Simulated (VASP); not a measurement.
Output of a VASP run:

OSZICAR:
```
       N       E                     dE             d eps       ncg     rms          rms(c)
DAV:   1     0.105229655259E+03    0.10523E+03   -0.11012E+04  1050   0.129E+03
DAV:   2    -0.127154579270E+02   -0.11795E+03   -0.11606E+03  1344   0.260E+02
DAV:   3    -0.189741979548E+02   -0.62587E+01   -0.62477E+01  1477   0.549E+01
DAV:   4    -0.190531039033E+02   -0.78906E-01   -0.78877E-01  1409   0.716E+00
DAV:   5    -0.190549975359E+02   -0.18936E-02   -0.18933E-02  1506   0.102E+00    0.402E+01
DAV:   6    -0.164009072718E+02    0.26541E+01   -0.10245E+01  1260   0.149E+01    0.335E+01
DAV:   7    -0.163610363487E+02    0.39871E-01   -0.11004E+00  1545   0.683E+00    0.128E+01
DAV:   8    -0.163658881682E+02   -0.48518E-02   -0.12389E-01  1431   0.217E+00    0.812E-01
DAV:   9    -0.163607008481E+02    0.51873E-02   -0.29746E-02  1372   0.982E-01    0.391E-01
DAV:  10    -0.163608764458E+02   -0.17560E-03   -0.42931E-03  1393   0.381E-01    0.980E-02
DAV:  11    -0.163609047873E+02   -0.28342E-04   -0.17982E-04  1505   0.969E-02    0.470E-02
DAV:  12    -0.163609328484E+02   -0.28061E-04   -0.32825E-05  1358   0.559E-02    0.407E-02
DAV:  13    -0.163609376426E+02   -0.47942E-05   -0.10614E-05  1484   0.300E-02    0.136E-02
DAV:  14    -0.163609373832E+02    0.25943E-06   -0.50991E-07  1414   0.526E-03    0.256E-03
DAV:  15    -0.163609373363E+02    0.46831E-07   -0.49379E-08  1071   0.228E-03
   1 F= -.16360937E+02 E0= -.16360937E+02  d E =0.000000E+00
```

### OUTCAR
```
------------------------ aborting loop because EDIFF is reached ----------------------------------------
  FORCE on cell =-STRESS in cart. coord.  units (eV):
  Direction    XX          YY          ZZ          XY          YZ          ZX
  --------------------------------------------------------------------------------------
  Total       -0.0413123     -0.0413123     -0.0240223     -0.0000000     -0.0000000     -0.0000000
  in kB       -0.9053283     -0.9053281     -0.5264310     -0.0000000     -0.0000000     -0.0000000
  external PRESSURE =      -0.7790291 kB  Pullay stress =       0.0000000 kB
  volume of cell :       73.11
      direct lattice vectors                 reciprocal lattice vectors
     1.868558623 -3.236438238  0.000000000     0.267585932 -0.154490821  0.000000000
     1.868558623  3.236438238  0.000000000     0.267585932  0.154490821  0.000000000
     0.000000000  0.000000000  6.044768939     0.000000000  0.000000000  0.165432295
  FREE ENERGIE OF THE ION-ELECTRON SYSTEM (eV)
  ---------------------------------------------------
  free  energy   TOTEN  =       -16.3609373363 eV

  energy  without entropy=      -16.3609373363  energy(sigma->0) =      -16.36093734

 total charge

# of ion       s       p       d       tot
------------------------------------------
    1        0.290   6.471   1.351   8.113
    2        1.355   2.449   0.000   3.804
    3        1.355   2.449   0.000   3.804
--------------------------------------------------
tot          3.000  11.370   1.351  15.721

 Electric field gradients after diagonalization (V/A^2)
 (convention: |V_zz| > |V_xx| > |V_yy|)
----------------------------------------------------------------------
 ion       V_xx      V_yy      V_zz     asymmetry (V_yy - V_xx)/ V_zz
----------------------------------------------------------------------
   1       3.022     3.019    -6.041       0.000
   2       4.153     4.153    -8.306       0.000
   3       4.153     4.153    -8.306       0.000
```
(Selected blocks of OUTCAR.)

File POSCAR:
```
HfS2
1
    1.8685586233    -3.2364382381     0.0000000000
    1.8685586233     3.2364382381     0.0000000000
    0.0000000000    -0.0000000000     6.0447689392
Hf S
1 2
Direct
  0.0000000000   0.0000000000   0.0000000000
  0.3333330000   0.6666670000   0.2391447059
  0.6666670000   0.3333330000   0.7608552941
```

**Question.** Reconstruct the remaining input files.

**Answer.** Several could match; the one computed here: the input of the run itself, vdW-DF2, plane waves, VASP's PBE PAW potentials (set 64).

**KPOINTS**
```
Automatic mesh
0
gamma
 8 8 4
```

### INCAR
```
SYSTEM  =  HfS2
PREC  =  Accurate; ENCUT  =  520; LREAL  =  .FALSE.
LASPH  =  .TRUE.
EDIFF  =  1E-7; NELM  =  100; ALGO  =  Normal
LMAXMIX  =  6
ISMEAR  =  -5
GGA  =  ML; LUSE_VDW  =  .TRUE.; AGGAC  =  0.0
ZAB_VDW  =  -1.8867
ISIF  =  2
LWAVE  =  .FALSE.; LCHARG  =  .TRUE.; LORBIT  =  11
NEDOS  =  601
LEFG  =  .TRUE.
```

POTCAR, in this order: Hf_pv S (PBE.64 set). Program: vasp_std.

The compound is HfS2 in the 1T layered structure. It was relaxed first, which changed the volume by +10 %.
